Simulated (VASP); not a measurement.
Computed with revPBE GGA, VASP's PBE PAW potentials (set 64) (plane waves; VASP).

VASP ran on this input.

### POSCAR
```
Mg3Sb2
1
    2.3186286670    -4.0159828219    -0.0000000000
    2.3186286670     4.0159828219     0.0000000000
    0.0000000000     0.0000000000     7.3099470551
Mg Sb
3 2
Direct
  1.0000000000   0.0000000000   0.0000000000
  0.3333330000   0.6666670000   0.6336682870
  0.6666670000   0.3333330000   0.3663317130
  0.3333330000   0.6666670000   0.2268653524
  0.6666670000   0.3333330000   0.7731346476
```

INCAR:
```
# general
SYSTEM  = Mg3Sb2
PREC    = Accurate
ENCUT   = 520
LREAL   = .False.   # projection in real space or not
LASPH   = .True.
ICHARG  = 11   # fixed density

# electronic loop
EDIFF   = 1E-7   # SCF stop (eV)
NELM    = 100   # most electronic steps
ALGO    = Normal   # blocked Davidson
LMAXMIX = 4   # l cut-off of mixed one-centre charges

# smearing
ISMEAR  = 0   # Gaussian
SIGMA   = 0.05   # width (eV)

# functional
GGA     = RE   # revPBE

# output
LWAVE   = .False.
LCHARG  = .False.
LORBIT  = 11
```

**KPOINTS**
```
k-points along high-symmetry lines
10
Line-mode
Reciprocal
  0.000000   0.000000   0.000000 ! GAMMA
  0.500000  -0.000000   0.000000 ! M

  0.500000  -0.000000   0.000000 ! M
  0.333333   0.333333   0.000000 ! K

  0.333333   0.333333   0.000000 ! K
  0.000000   0.000000   0.000000 ! GAMMA

  0.000000   0.000000   0.000000 ! GAMMA
  0.000000   0.000000   0.500000 ! A

  0.000000   0.000000   0.500000 ! A
  0.500000  -0.000000   0.500000 ! L

  0.500000  -0.000000   0.500000 ! L
  0.333333   0.333333   0.500000 ! H

  0.333333   0.333333   0.500000 ! H
  0.000000   0.000000   0.500000 ! A

  0.500000  -0.000000   0.500000 ! L
  0.500000  -0.000000   0.000000 ! M

  0.333333   0.333333   0.500000 ! H
  0.333333   0.333333   0.000000 ! K
```

POTCAR, in this order: Mg Sb (PBE.64 set). Program: vasp_std. Read from the step before: CHGCAR.

The run wrote:

File OUTCAR:
```
 ion  position               nearest neighbor table
   1  0.000  0.000  0.000-   4 3.15   5 3.15   5 3.15   4 3.15   5 3.15   4 3.15
   2  0.333  0.667  0.634-   5 2.86   5 2.86   5 2.86   4 2.97   3 3.31   3 3.31   3 3.31
   3  0.667  0.333  0.366-   4 2.86   4 2.86   4 2.86   5 2.97   2 3.31   2 3.31   2 3.31
   4  0.333  0.667  0.227-   3 2.86   3 2.86   3 2.86   2 2.97   1 3.15   1 3.15   1 3.15
   5  0.667  0.333  0.773-   2 2.86   2 2.86   2 2.86   3 2.97   1 3.15   1 3.15   1 3.15
  LATTYP: Found a hexagonal cell.
 ALAT       =     4.6372574784
 C/A-ratio  =     1.5763513432
 Subroutine PRICEL returns:
 Original cell was already a primitive cell.
 Subroutine GETGRP returns: Found 12 space group operations
The static configuration has the point symmetry D_3d.
The dynamic configuration has the point symmetry D_3d.
 Subroutine INISYM returns: Found 12 space group operations
   k-points           NKPTS =     90   k-points in BZ     NKDIM =     90   number of bands    NBANDS=     12
   number of dos      NEDOS =    301   number of ions     NIONS =      5
   total plane-waves  NPLWV =  69984
   dimension x,y,z NGX =    36 NGY =   36 NGZ =   54
   dimension x,y,z NGXF=    72 NGYF=   72 NGZF=  108
   ions per type =               3   2
   PREC   = accura    normal or accurate (medium, high low for compatibility)
   ISTART =      0    job   : 0-new  1-cont  2-samecut
   ICHARG =     11    charge: 1-file 2-atom 10-const
   ISPIN  =      1    spin polarized calculation?
   LNONCOLLINEAR =      F non collinear calculations
   LSORBIT =      F    spin-orbit coupling
   INIWAV =      1    electr: 0-lowe 1-rand  2-diag
   ENCUT  =  520.0 eV  38.22 Ry    6.18 a.u.   8.62  8.62 13.59*2*pi/ulx,y,z
   NELM   =    100;   NELMIN=  2; NELMDL= -5     # of ELM steps
   EDIFF  = 0.1E-06   stopping-criterion for ELM
   LREAL  =      F    real-space projection
   NLSPLINE    = F    spline interpolate recip. space projectors
   LMAXMIX     =    4 max onsite mixed and CHGCAR
   VOSKOWN=      0    Vosko Wilk Nusair interpolation
   EDIFFG = 0.1E-05   stopping-criterion for IOM
   NSW    =      0    number of steps for IOM
   NBLOCK =      1;   KBLOCK =      1    inner block; outer block
   IBRION =     -1    ionic relax: 0-MD 1-quasi-New 2-CG
   NFREE  =      0    steps in history (QN), initial steepest desc. (CG)
...
```

**OSZICAR**
```
       N       E                     dE             d eps       ncg     rms          rms(c)
DAV:   1     0.486532406505E+02    0.48653E+02   -0.52145E+03  2160   0.100E+03
DAV:   2    -0.835016786611E+01   -0.57003E+02   -0.52394E+02  2584   0.136E+02
DAV:   3    -0.125061832941E+02   -0.41560E+01   -0.37392E+01  2928   0.358E+01
DAV:   4    -0.126183313691E+02   -0.11215E+00   -0.11153E+00  2536   0.539E+00
DAV:   5    -0.126197988423E+02   -0.14675E-02   -0.14673E-02  2604   0.832E-01
DAV:   6    -0.126198340451E+02   -0.35203E-04   -0.35202E-04  2544   0.117E-01
DAV:   7    -0.126198352930E+02   -0.12479E-05   -0.12479E-05  2572   0.216E-02
DAV:   8    -0.126198353444E+02   -0.51389E-07   -0.51249E-07  2480   0.391E-03
   1 F= -.12619835E+02 E0= -.12619831E+02  d E =-.897531E-05
```

OUTCAR:
```
 val. band max:        4.2630687859   @ k =   0.0000   0.0000   0.0000

 cond. band min:       4.4828793016   @ k =   0.5000   0.0000   0.3333



 k-point     1 :       0.0000    0.0000    0.0000
  band No.  band energies     occupation
      1      -5.8593      2.00000
      2      -4.6866      2.00000
      3      -0.4900      2.00000
      4       3.1654      2.00000
      5       3.1654      2.00000
      6       3.8453      2.00000
      7       3.8453      2.00000
      8       4.2631      1.99891
      9       5.2123      0.00000
     10       5.4007      0.00000
     11       7.2497      0.00000
     12       7.2497      0.00000

 k-point     2 :       0.0556    0.0000    0.0000
  band No.  band energies     occupation
      1      -5.8391      2.00000
      2      -4.6747      2.00000
      3      -0.4642      2.00000
      4       2.9322      2.00000
      5       3.0990      2.00000
      6       3.5931      2.00000
      7       3.8523      2.00000
      8       4.2358      1.99995
      9       5.4786      0.00000
     10       5.6060      0.00000
     11       7.0708      0.00000
     12       7.2974      0.00000

 k-point     3 :       0.1111    0.0000    0.0000
  band No.  band energies     occupation
      1      -5.7789      2.00000
      2      -4.6405      2.00000
      3      -0.3871      2.00000
      4       2.4154      2.00000
      5       2.9375      2.00000
      6       3.1041      2.00000
      7       3.8459      2.00000
      8       4.1496      2.00000
      9       5.9435      0.00000
     10       5.9634      0.00000
     11       6.8479      0.00000
     12       7.4317      0.00000

 k-point     4 :       0.1667    0.0000    0.0000
  band No.  band energies     occupation
      1      -5.6810      2.00000
      2      -4.5883      2.00000
      3      -0.2601      2.00000
      4       1.8262      2.00000
      5       2.5773      2.00000
      6       2.7387      2.00000
      7       3.7978      2.00000
...
```

The density is held fixed in this step, so its total energy and stress have no physical meaning. Unless said otherwise, spin-orbit coupling is left out, though it shifts the bands of the heavy elements here.

The compound is Mg3Sb2 in the a-la2o3 structure. It was relaxed first.
